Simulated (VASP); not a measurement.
Data:

```
NiGe2
1.0
    4.60084     0.00000     0.00000
   -2.30042     3.98445     0.00000
    0.00000     0.00000     7.17713
Ni Ge
3 6
Cartesian
  2.30042   0.00000   0.00000
  1.15021   1.99222   2.39237
 -1.15021   1.99222   4.78475
  0.00000   1.34797   0.00000
  3.43347   0.67398   2.39237
  1.13305   3.31046   4.78475
  2.30042   2.63648   0.00000
 -1.13305   3.31046   2.39237
  1.16737   0.67398   4.78475
```

The numbers are results of r2SCAN meta-GGA, VASP's PBE PAW potentials (set 64) (plane waves; VASP), not measurements. Settings: 400 eV cut-off, 9×9×5 Γ-centred mesh, tetrahedra with Blöchl corrections, potentials Ni Ge_d.

### Question
Tabulate the total density of states (states/eV per cell) against energy (eV; zero at the valence-band maximum or, without a gap, the Fermi level).

### Answer

```
E (eV) | DOS (states/eV)
    -9.91 | ## 1.72
    -9.69 | ### 2.37
    -9.57 | #### 2.55
    -9.35 | ## 1.53
    -9.24 | ## 1.20
    -9.01 | #### 2.74
    -8.90 | #### 2.71
    -8.68 | ### 2.27
    -8.56 | ### 2.31
    -8.34 | ### 2.24
    -8.23 | ### 1.87
    -8.00 | ## 1.72
    -7.89 | ## 1.59
    -7.67 | ## 1.54
    -7.56 | ## 1.40
    -7.33 | ## 1.15
    -7.22 | ## 1.05
    -7.00 | # 0.88
    -6.88 | # 0.84
    -6.66 | ## 1.31
    -6.55 | ## 1.26
    -6.32 | ## 1.72
    -6.21 | ### 2.24
    -5.99 | #### 2.63
    -5.88 | #### 2.97
    -5.65 | #### 3.06
    -5.54 | #### 3.03
    -5.32 | ###### 3.87
    -5.20 | ##### 3.33
    -4.98 | #### 2.88
    -4.87 | ##### 3.28
    -4.64 | ###### 4.26
    -4.53 | ##### 3.19
    -4.31 | ### 1.96
    -4.19 | #### 3.10
    -3.97 | ####### 4.74
    -3.86 | ##### 3.55
    -3.63 | ##### 3.51
    -3.52 | ####### 4.68
    -3.30 | ####### 5.00
    -3.19 | ######## 5.47
    -2.96 | ########### 7.39
    -2.85 | ############# 9.32
    -2.62 | ##################### 14.8
    -2.51 | ############################## 20.7
    -2.29 | ########################## 18.1
    -2.18 | ################### 13.2
    -1.95 | ################## 12.3
    -1.84 | ############################## 20.8
    -1.62 |  0.03
    -1.50 | ######### 6.48
    -1.28 | ######################## 16.9
    -1.17 | #################### 13.8
    -0.94 | ###### 4.18
    -0.83 | ######## 5.49
    -0.61 | ######## 5.32
    -0.50 | ######### 6.24
    -0.27 | ###### 4.31
    -0.16 | ##### 3.76
     0.06 | ###### 3.99
     0.18 | ###### 4.46
     0.40 | ###### 4.03
     0.51 | ##### 3.50
     0.74 | ##### 3.20
     0.85 | ##### 3.65
     1.07 | ###### 4.21
     1.19 | ##### 3.78
     1.41 | ##### 3.28
     1.52 | ##### 3.77
     1.75 | ##### 3.65
     1.86 | ###### 4.21
     2.08 | ###### 4.05
     2.19 | ##### 3.72
     2.42 | #### 3.02
     2.53 | ##### 3.13
     2.75 | ###### 4.18
     2.87 | ###### 4.39
     3.09 | ###### 3.88
     3.20 | ##### 3.49
     3.43 | ##### 3.47
```
Within 2 eV below the Fermi level the largest weight inside VASP's projection spheres is Ni d.

The structure was generated: NiGe2 was put into the CrSi2 type (P6_222), which need not be its known phase. It was relaxed first, which changed the volume by +8 %. The run is not spin-polarised, so no magnetic state was tried.
